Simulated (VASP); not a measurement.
These are PBEsol GGA, VASP's PBE PAW potentials (set 64) (plane waves; VASP) values and carry that method's errors.

The input files of a VASP run:

### INCAR
```
# general
SYSTEM  = Ge
PREC    = Accurate
ENCUT   = 400
LREAL   = .False.   # projection in real space or not
LASPH   = .True.   # aspherical one-centre terms

# electronic loop
EDIFF   = 1E-6   # SCF stop (eV)
NELM    = 100   # most electronic steps
ALGO    = Normal   # blocked Davidson
LMAXMIX = 4

# smearing
ISMEAR  = 0   # Gaussian
SIGMA   = 0.05   # width (eV)

# functional
GGA     = PS   # PBEsol

# ions
ISIF    = 2

# output
LWAVE   = .True.
LCHARG  = .False.
LORBIT  = 11
```

File POSCAR:
```
Ge
1
    5.6637115316     0.0000000000     0.0000000000
    0.0000000000     4.0321531400     0.0000000000
    0.0000000000     0.0000000000     4.0169647382
Ge
4
Direct
  0.9997074248   0.0000000000   0.0000000000
  0.2502925752   0.0000000000   0.5000000000
  0.4997074248   0.5000000000   0.5000000000
  0.7502925752   0.5000000000   0.0000000000
```

### KPOINTS_OPT
```
k-points along high-symmetry lines
15
Line-mode
Reciprocal
  0.000000   0.000000   0.000000 ! GAMMA
  0.500000   0.500000   0.000000 ! S

  0.000000   0.000000   0.000000 ! GAMMA
  0.000000   0.000000   0.500000 ! Z

  0.000000   0.000000   0.000000 ! GAMMA
  0.500000   0.000000   0.000000 ! X

  0.000000   0.000000   0.000000 ! GAMMA
  0.000000   0.500000   0.000000 ! Y

  0.000000   0.000000   0.000000 ! GAMMA
  0.500000   0.000000   0.500000 ! U

  0.000000   0.000000   0.000000 ! GAMMA
  0.000000   0.500000   0.500000 ! T

  0.500000   0.500000   0.000000 ! S
  0.500000   0.500000   0.500000 ! R

  0.000000   0.000000   0.500000 ! Z
  0.500000   0.500000   0.500000 ! R
```

### KPOINTS
```
Automatic mesh
0
Gamma
4 6 6
0 0 0
```

POTCAR, in this order: Ge_d (PBE.64 set). Program: vasp_std.

The run wrote:

### OSZICAR
```
       N       E                     dE             d eps       ncg     rms          rms(c)
DAV:   1     0.455424746009E+03    0.45542E+03   -0.25409E+04  3560   0.408E+03
DAV:   2     0.570066502894E+02   -0.39842E+03   -0.39253E+03  3176   0.768E+02
DAV:   3    -0.163738954783E+02   -0.73381E+02   -0.72412E+02  3594   0.202E+02
DAV:   4    -0.199324019859E+02   -0.35585E+01   -0.35515E+01  3547   0.541E+01
DAV:   5    -0.200059151423E+02   -0.73513E-01   -0.73337E-01  3680   0.850E+00    0.456E+00
DAV:   6    -0.198131345528E+02    0.19278E+00   -0.97518E-02  3955   0.300E+00    0.261E+00
DAV:   7    -0.197126731100E+02    0.10046E+00   -0.14787E-01  3372   0.295E+00    0.203E-01
DAV:   8    -0.197150308822E+02   -0.23578E-02   -0.17170E-02  3633   0.150E+00    0.943E-02
DAV:   9    -0.197154182675E+02   -0.38739E-03   -0.41267E-04  3922   0.126E-01    0.307E-02
DAV:  10    -0.197154617128E+02   -0.43445E-04   -0.83598E-05  3937   0.107E-01    0.737E-03
DAV:  11    -0.197154651065E+02   -0.33936E-05   -0.72825E-06  2944   0.206E-02    0.216E-03
DAV:  12    -0.197154652503E+02   -0.14384E-06   -0.58218E-07  2447   0.920E-03
   1 F= -.19715465E+02 E0= -.19715149E+02  d E =-.633290E-03
       N       E                     dE             ncg
       N       E                     dE             ncg
       N       E                     dE             ncg
```

**OUTCAR**
```
------------------------ aborting loop because EDIFF is reached ----------------------------------------
  FORCE on cell =-STRESS in cart. coord.  units (eV):
  Direction    XX          YY          ZZ          XY          YZ          ZX
  --------------------------------------------------------------------------------------
  Total       -0.3907399     -0.3900003     -0.1699638      0.0000000      0.0000000      0.0000000
  in kB       -6.8243635     -6.8114474     -2.9684579      0.0000000      0.0000000      0.0000000
  external PRESSURE =      -5.5347563 kB  Pullay stress =       0.0000000 kB
  volume of cell :       91.74
      direct lattice vectors                 reciprocal lattice vectors
     5.663711532  0.000000000  0.000000000     0.176562665  0.000000000  0.000000000
     0.000000000  4.032153140  0.000000000     0.000000000  0.248006453  0.000000000
     0.000000000  0.000000000  4.016964738     0.000000000  0.000000000  0.248944182
 POSITION                                       TOTAL-FORCE (eV/Angst)
 -----------------------------------------------------------------------------------
      5.66205      0.00000      0.00000        -0.005535     -0.000000      0.000000
      1.41758      0.00000      2.00848         0.005535     -0.000000     -0.000000
      2.83020      2.01608      2.00848        -0.005535      0.000000      0.000000
      4.24944      2.01608      0.00000         0.005535     -0.000000     -0.000000
 -----------------------------------------------------------------------------------
    total drift:                                0.000000     -0.000000      0.000000
  FREE ENERGIE OF THE ION-ELECTRON SYSTEM (eV)
  ---------------------------------------------------
  free  energy   TOTEN  =       -19.7154652503 eV

  energy  without entropy=      -19.7148319605  energy(sigma->0) =      -19.71514861

 total charge

# of ion       s       p       d       tot
------------------------------------------
    1        1.130   1.246  10.021  12.398
    2        1.130   1.246  10.021  12.398
    3        1.130   1.246  10.021  12.398
    4        1.130   1.246  10.021  12.398
--------------------------------------------------
tot          4.521   4.983  40.086  49.590
```
(Selected blocks of OUTCAR.)

OUTCAR:
```
 val. band max:        4.7430802887   @ k =   0.0000   0.0000   0.0000

 cond. band min:       4.7615081001   @ k =   0.0000   0.0000   0.0000


 Fermi energy:         4.7503515389

 k-point     1 :       0.0000    0.0000    0.0000
  band No.  band energies     occupation
      1     -20.0318      2.00000
      2     -20.0299      2.00000
      3     -20.0001      2.00000
      4     -19.9972      2.00000
      5     -19.9969      2.00000
      6     -19.9649      2.00000
      7     -19.9611      2.00000
      8     -19.9468      2.00000
      9     -19.9459      2.00000
     10     -19.8489      2.00000
     11     -19.8487      2.00000
     12     -19.7979      2.00000
     13     -19.7962      2.00000
     14     -19.7612      2.00000
     15     -19.7583      2.00000
     16     -19.7548      2.00000
     17     -19.7480      2.00000
     18     -19.7424      2.00000
     19     -19.7073      2.00000
     20     -19.7057      2.00000
     21      -7.9604      2.00000
     22      -4.1077      2.00000
     23      -4.0911      2.00000
     24       1.6501      2.00000
     25       1.6953      2.00000
     26       4.6139      1.99989
     27       4.7090      1.75763
     28       4.7431      1.16295
     29       4.7615      0.75234
     30       5.3634      0.00000
     31       5.4237      0.00000
     32       7.2497      0.00000
     33       7.2563      0.00000

 k-point     2 :       0.2500    0.0000    0.0000
  band No.  band energies     occupation
      1     -20.0278      2.00000
      2     -20.0258      2.00000
      3     -20.0056      2.00000
      4     -20.0046      2.00000
      5     -20.0029      2.00000
      6     -19.9836      2.00000
      7     -19.9523      2.00000
      8     -19.9413      2.00000
      9     -19.8963      2.00000
     10     -19.8909      2.00000
     11     -19.8462      2.00000
     12     -19.8073      2.00000
     13     -19.7901      2.00000
     14     -19.7571      2.00000
     15     -19.7524      2.00000
...
```

The compound is Ge in the diamond structure. This cell is slightly distorted from cubic and still under stress along all three axes. Spin–orbit coupling is left out, and the tiny gap at Γ is smaller than the smearing width.
